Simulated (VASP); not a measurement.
Calculation: PBEsol GGA, VASP's PBE PAW potentials (set 64) (plane waves; VASP 6.6.1).

VASP input:

POSCAR:
```
NbC
1
    0.0000000000     2.2022536488     2.2022536488
    2.2022536488     0.0000000000     2.2022536488
    2.2022536488     2.2022536488     0.0000000000
Nb C
1 1
Direct
  0.0000000000   0.0000000000   0.0000000000
  0.5000000000   0.5000000000   0.5000000000
```

**INCAR**
```
# general
SYSTEM  = NbC
PREC    = Accurate
ENCUT   = 620
LREAL   = .FALSE.   # projection in real space or not
LASPH   = .TRUE.

# electronic loop
EDIFF   = 1E-6   # SCF stop (eV)
NELM    = 100
ALGO    = Normal   # blocked Davidson
LMAXMIX = 4

# smearing
ISMEAR  = 1
SIGMA   = 0.1

# functional
GGA     = PS   # PBEsol

# ions
IBRION  = 2   # conjugate gradients
NSW     = 40   # most ionic steps
ISIF    = 3   # ions, shape and volume
EDIFFG  = -0.02
PSTRESS = 200

# output
LWAVE   = .FALSE.
LCHARG  = .FALSE.
```

File KPOINTS:
```
Regular mesh
0
Gamma
14 14 14
```

POTCAR, in this order: Nb_sv C (PBE.64 set). Program: vasp_std.

Output of the run:

### OUTCAR
```
 ion  position               nearest neighbor table
   1  0.000  0.000  0.000-   2 2.20   2 2.20   2 2.20   2 2.20   2 2.20   2 2.20
   2  0.500  0.500  0.500-   1 2.20   1 2.20   1 2.20   1 2.20   1 2.20   1 2.20
  LATTYP: Found a face centered cubic cell.
 ALAT       =     4.4045072976
 Subroutine PRICEL returns:
 Original cell was already a primitive cell.
 Subroutine GETGRP returns: Found 48 space group operations
The static configuration has the point symmetry O_h .
The dynamic configuration has the point symmetry O_h .
 Subroutine INISYM returns: Found 48 space group operations
 Subroutine IBZKPT returns following result:
 Found    104 irreducible k-points:

 Following reciprocal coordinates:
            Coordinates               Weight
  0.000000  0.000000  0.000000      1.000000
  0.071429  0.000000  0.000000      8.000000
  0.142857  0.000000  0.000000      8.000000
  0.214286  0.000000  0.000000      8.000000
  0.285714  0.000000  0.000000      8.000000
  0.357143  0.000000  0.000000      8.000000
  0.428571  0.000000  0.000000      8.000000
  0.500000  0.000000  0.000000      4.000000
  0.071429  0.071429  0.000000      6.000000
...
```

File OSZICAR:
```
       N       E                     dE             d eps       ncg     rms          rms(c)
DAV:   1     0.174091674184E+03    0.17409E+03   -0.10344E+04  2496   0.164E+03
DAV:   2    -0.135386214073E+02   -0.18763E+03   -0.17950E+03  2760   0.542E+02
DAV:   3    -0.246609649384E+02   -0.11122E+02   -0.10488E+02  3584   0.106E+02
DAV:   4    -0.253742735250E+02   -0.71331E+00   -0.70858E+00  3816   0.263E+01
DAV:   5    -0.254040653286E+02   -0.29792E-01   -0.29769E-01  3840   0.451E+00    0.137E+01
DAV:   6    -0.219424871328E+02    0.34616E+01   -0.17170E+01  3880   0.379E+01    0.402E+00
DAV:   7    -0.218483591446E+02    0.94128E-01   -0.57370E-01  3312   0.846E+00    0.249E+00
DAV:   8    -0.218420612530E+02    0.62979E-02   -0.11903E-01  3060   0.341E+00    0.505E-01
DAV:   9    -0.218399734622E+02    0.20878E-02   -0.27628E-02  3764   0.117E+00    0.312E-01
DAV:  10    -0.218399676380E+02    0.58241E-05   -0.14374E-03  3292   0.494E-01    0.953E-02
DAV:  11    -0.218398757079E+02    0.91930E-04   -0.64250E-04  3736   0.193E-01    0.274E-02
DAV:  12    -0.218398757120E+02   -0.40764E-08   -0.34326E-05  3904   0.868E-02    0.850E-03
DAV:  13    -0.218398745976E+02    0.11144E-05   -0.51825E-06  3692   0.228E-02    0.289E-03
DAV:  14    -0.218398747484E+02   -0.15087E-06   -0.45457E-07  1616   0.136E-02
   1 F= -.19173314E+02 E0= -.19173005E+02  d E =-.191733E+02
       N       E                     dE             d eps       ncg     rms          rms(c)
DAV:   1    -0.226404280498E+02   -0.80055E+00   -0.40998E+01  2592   0.105E+02    0.106E+01
DAV:   2    -0.216075218658E+02    0.10329E+01   -0.29248E+00  3048   0.277E+01    0.335E+00
DAV:   3    -0.214209792470E+02    0.18654E+00   -0.10940E+00  4024   0.113E+01    0.162E+00
DAV:   4    -0.214445695580E+02   -0.23590E-01   -0.52482E-02  3184   0.225E+00    0.798E-01
DAV:   5    -0.214560953395E+02   -0.11526E-01   -0.38408E-02  4260   0.174E+00    0.768E-01
DAV:   6    -0.214660550379E+02   -0.99597E-02   -0.17424E-02  4680   0.125E+00    0.216E-01
DAV:   7    -0.214656988380E+02    0.35620E-03   -0.23747E-03  3812   0.519E-01    0.703E-02
DAV:   8    -0.214656491740E+02    0.49664E-04   -0.15713E-04  3888   0.149E-01    0.159E-02
DAV:   9    -0.214656481787E+02    0.99534E-06   -0.14879E-05  4112   0.264E-02    0.866E-03
DAV:  10    -0.214656466478E+02    0.15309E-05   -0.48330E-06  3488   0.237E-02    0.972E-04
DAV:  11    -0.214656467176E+02   -0.69865E-07   -0.12178E-07  1460   0.425E-03
   2 F= -.19049249E+02 E0= -.19048945E+02  d E =0.124065E+00
       N       E                     dE             d eps       ncg     rms          rms(c)
DAV:   1    -0.223602431767E+02   -0.89460E+00   -0.21547E+01  2628   0.777E+01    0.664E+00
DAV:   2    -0.218931674487E+02    0.46708E+00   -0.21141E+00  3236   0.223E+01    0.259E+00
DAV:   3    -0.217728009436E+02    0.12037E+00   -0.36366E-01  4300   0.670E+00    0.600E-01
DAV:   4    -0.217788718797E+02   -0.60709E-02   -0.52995E-02  4340   0.199E+00    0.580E-01
DAV:   5    -0.217877441296E+02   -0.88722E-02   -0.97344E-03  4580   0.780E-01    0.245E-01
DAV:   6    -0.217901696025E+02   -0.24255E-02   -0.81134E-03  4668   0.807E-01    0.474E-02
DAV:   7    -0.217901954983E+02   -0.25896E-04   -0.39187E-04  2972   0.188E-01    0.338E-02
DAV:   8    -0.217901818153E+02    0.13683E-04   -0.83556E-05  4060   0.105E-01    0.337E-02
DAV:   9    -0.217901929021E+02   -0.11087E-04   -0.12081E-05  2964   0.470E-02    0.589E-03
DAV:  10    -0.217901932274E+02   -0.32527E-06   -0.10906E-06  1992   0.116E-02
   3 F= -.19191195E+02 E0= -.19190879E+02  d E =-.178809E-01
       N       E                     dE             d eps       ncg     rms          rms(c)
DAV:   1    -0.217883968316E+02    0.17961E-02   -0.21408E-03  2648   0.763E-01    0.682E-02
DAV:   2    -0.217883468999E+02    0.49932E-04   -0.18534E-04  3084   0.214E-01    0.235E-02
DAV:   3    -0.217883363795E+02    0.10520E-04   -0.40847E-05  4568   0.710E-02    0.817E-03
DAV:   4    -0.217883377778E+02   -0.13983E-05   -0.27038E-06  2924   0.143E-02    0.546E-03
DAV:   5    -0.217883394491E+02   -0.16714E-05   -0.32136E-06  2868   0.152E-02    0.402E-03
DAV:   6    -0.217883398590E+02   -0.40988E-06   -0.21403E-07  1344   0.555E-03
   4 F= -.19191210E+02 E0= -.19190894E+02  d E =-.178958E-01
```

### OUTCAR
```
------------------------ aborting loop because EDIFF is reached ----------------------------------------
  FORCE on cell =-STRESS in cart. coord.  units (eV):
  Direction    XX          YY          ZZ          XY          YZ          ZX
  --------------------------------------------------------------------------------------
  Total        2.5950684      2.5950684      2.5950684      0.0000000      0.0000000      0.0000000
  in kB      199.8412703    199.8412703    199.8412703      0.0000000      0.0000000      0.0000000
  external PRESSURE =      -0.1587297 kB  Pullay stress =     200.0000000 kB
  volume of cell :       20.81
      direct lattice vectors                 reciprocal lattice vectors
     0.000000000  2.182971541  2.182971541    -0.229045588  0.229045588  0.229045588
     2.182971541 -0.000000000  2.182971541     0.229045588 -0.229045588  0.229045588
     2.182971541  2.182971541  0.000000000     0.229045588  0.229045588 -0.229045588
  FREE ENERGIE OF THE ION-ELECTRON SYSTEM (eV)
  ---------------------------------------------------
  free  energy   TOTEN  =       -21.7883398590 eV

  energy  without entropy=      -21.7873920536  energy(sigma->0) =      -21.78802392
  enthalpy is  TOTEN    =       -19.1912102066 eV   P V=        2.5971296524

 reached required accuracy - stopping structural energy minimisation
```
(Selected blocks of OUTCAR.)

CONTCAR:
```
NbC
   1.00000000000000
     0.0000000000000000    2.1829715410898571    2.1829715410898571
     2.1829715410898571   -0.0000000000000000    2.1829715410898571
     2.1829715410898571    2.1829715410898571    0.0000000000000000
  Nb              C
     1     1
Direct
     1.0000000000000000    0.0000000000000000    0.0000000000000000
     0.5000000000000000    0.5000000000000000    0.5000000000000000
```

Energy and stress use the plane-wave basis of the starting cell.

The compound is NbC in the rock salt structure. This run relaxes it under an external pressure of 20 GPa. Symmetry was kept, so distortions that lower it aren't found. The electron count is odd and the run is not spin-polarised, which forces a metal.
